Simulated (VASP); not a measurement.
Input:

```xyz
2
Lattice="0.0000 2.4889 2.4889 2.4889 0.0000 2.4889 2.4889 2.4889 0.0000" Properties=species:S:1:pos:R:3 pbc="T T T"
Eu     0.0000     0.0000     0.0000
O      2.4889     2.4889     2.4889
```

Level of theory: PBE GGA, VASP's PBE PAW potentials (set 64) (plane waves; VASP 6.6.1). Settings: 600 eV cut-off, 8×8×8 Γ-centred mesh, Gaussian smearing of 0.050 eV, potentials Eu_2 O.

The 4f electrons are frozen in the core of the lanthanide potential, so 4f levels, which can set the real gap, and their magnetism are missing.

Each row applies one change to this cell, which was relaxed at other settings and keeps the small stress of the first row; at a fixed cut-off the stress holds a Pulay part, so it need not integrate to ΔE exactly. Stress is in GPa, positive when the cell is compressed; gaps are those on the k-mesh, and 0.00 means metallic.

| change | ΔE (meV/atom) | σxx | σyy | σzz | largest shear component, with its sign (GPa) | gap (eV) |
|---|---|---|---|---|---|---|
| none | 0.0 | -0.10 | -0.10 | -0.10 | 0.00 | 2.72 |
| shear strain γ_xy = +4.0 % | 4.3 | -0.13 | -0.13 | -0.21 | -2.22 | 2.68 |
| shear strain γ_yz = +2.0 % | 1.1 | -0.08 | -0.08 | -0.08 | -1.15 | 2.70 |
| isotropic strain of -1.5 % | 12.0 | 5.50 | 5.50 | 5.50 | 0.00 | 2.59 |
| uniaxial strain of +1.0 % along x | 1.0 | -2.31 | -0.55 | -0.55 | 0.00 | 2.71 |

Failed runs are left out, and for metals the shear rows, which the mesh's noise covers.

The compound is EuO in the rock salt structure.
